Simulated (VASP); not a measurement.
Level of theory: LDA (Ceperley-Alder, Perdew-Zunger), VASP's LDA PAW potentials (set 64) (plane waves; VASP 6.6.1).

The input files of a VASP run:

**INCAR**
```
LREAL = F
PREC = Accurate
LMAXMIX = 4
LORBIT = 11   ! lm-projected
NELM = 100   ! most electronic steps
ENCUT = 400
LWAVE = F
EDIFF = 1E-7   ! SCF stop (eV)
SIGMA = 0.05   ! width (eV)
ALGO = Normal
ISMEAR = 0   ! Gaussian
ICHARG = 11   ! fixed density
SYSTEM = ZrS2
LCHARG = F
LASPH = T
```

File POSCAR:
```
ZrS2
1
    3.5997949423     0.0000000000    -0.0000000000
   -1.7998974712     3.1175140026     0.0000000000
    0.0000000000    -0.0000000000     5.6432263209
Zr S
1 2
Direct
  0.0000000000   0.0000000000   0.0000000000
  0.6666670000   0.3333330000   0.7428640803
  0.3333330000   0.6666670000   0.2571359197
```

KPOINTS:
```
k-points along high-symmetry lines
10
Line-mode
Reciprocal
  0.000000   0.000000   0.000000 ! GAMMA
  0.500000   0.000000   0.000000 ! M

  0.500000   0.000000   0.000000 ! M
  0.333333   0.333333   0.000000 ! K

  0.333333   0.333333   0.000000 ! K
  0.000000   0.000000   0.000000 ! GAMMA

  0.000000   0.000000   0.000000 ! GAMMA
  0.000000   0.000000   0.500000 ! A

  0.000000   0.000000   0.500000 ! A
  0.500000   0.000000   0.500000 ! L

  0.500000   0.000000   0.500000 ! L
  0.333333   0.333333   0.500000 ! H

  0.333333   0.333333   0.500000 ! H
  0.000000   0.000000   0.500000 ! A

  0.500000   0.000000   0.500000 ! L
  0.500000   0.000000   0.000000 ! M

  0.333333   0.333333   0.500000 ! H
  0.333333   0.333333   0.000000 ! K
```

POTCAR, in this order: Zr_sv S (LDA.64 set). Program: vasp_std. Read from the step before: CHGCAR.

The resulting files:

### OSZICAR
```
       N       E                     dE             d eps       ncg     rms          rms(c)
DAV:   1     0.142266065167E+03    0.14227E+03   -0.10859E+04  2880   0.115E+03
DAV:   2    -0.153324292853E+02   -0.15760E+03   -0.15577E+03  3944   0.290E+02
DAV:   3    -0.226471821116E+02   -0.73148E+01   -0.72321E+01  5056   0.567E+01
DAV:   4    -0.227621653478E+02   -0.11498E+00   -0.11496E+00  3808   0.685E+00
DAV:   5    -0.227658411881E+02   -0.36758E-02   -0.36758E-02  4592   0.899E-01
DAV:   6    -0.227658812577E+02   -0.40070E-04   -0.40069E-04  3872   0.109E-01
DAV:   7    -0.227658824101E+02   -0.11524E-05   -0.11529E-05  4592   0.134E-02
DAV:   8    -0.227658824224E+02   -0.12296E-07   -0.12292E-07  3656   0.170E-03
   1 F= -.22765882E+02 E0= -.22765882E+02  d E =-.211488E-11
```

OUTCAR:
```
 val. band max:        5.5301471259   @ k =   0.0000   0.0000   0.0000

 cond. band min:       5.9863406048   @ k =   0.5000   0.0000   0.5000



 k-point     1 :       0.0000    0.0000    0.0000
  band No.  band energies     occupation
      1     -43.2458      2.00000
      2     -21.5086      2.00000
      3     -21.3267      2.00000
      4     -21.3267      2.00000
      5      -7.6407      2.00000
      6      -5.8543      2.00000
      7       0.4312      2.00000
      8       2.4225      2.00000
      9       2.4225      2.00000
     10       5.2773      2.00000
     11       5.2773      2.00000
     12       5.5301      2.00000
     13       6.8082      0.00000
     14       6.8082      0.00000
     15       7.5025      0.00000
     16      10.1582      0.00000

 k-point     2 :       0.0556    0.0000    0.0000
  band No.  band energies     occupation
      1     -43.2450      2.00000
      2     -21.5064      2.00000
      3     -21.3372      2.00000
      4     -21.3290      2.00000
      5      -7.6045      2.00000
      6      -5.8654      2.00000
      7       0.4795      2.00000
      8       2.3886      2.00000
      9       2.4445      2.00000
     10       5.0140      2.00000
     11       5.1564      2.00000
     12       5.5224      2.00000
     13       6.8635      0.00000
     14       6.9406      0.00000
     15       7.5353      0.00000
     16      10.0058      0.00000

 k-point     3 :       0.1111    0.0000    0.0000
  band No.  band energies     occupation
      1     -43.2428      2.00000
      2     -21.4999      2.00000
      3     -21.3669      2.00000
      4     -21.3353      2.00000
      5      -7.4990      2.00000
      6      -5.8972      2.00000
      7       0.6211      2.00000
      8       2.3048      2.00000
      9       2.5059      2.00000
     10       4.4100      2.00000
     11       4.8891      2.00000
     12       5.4637      2.00000
     13       6.8849      0.00000
     14       7.2368      0.00000
...
```

The density is held fixed in this step, so its total energy and stress have no physical meaning.

The structure comes from a computed database's ZrS2 entry (P-3m1); how it stands against other phases isn't given here. It was relaxed first, which changed the volume by -11 %.
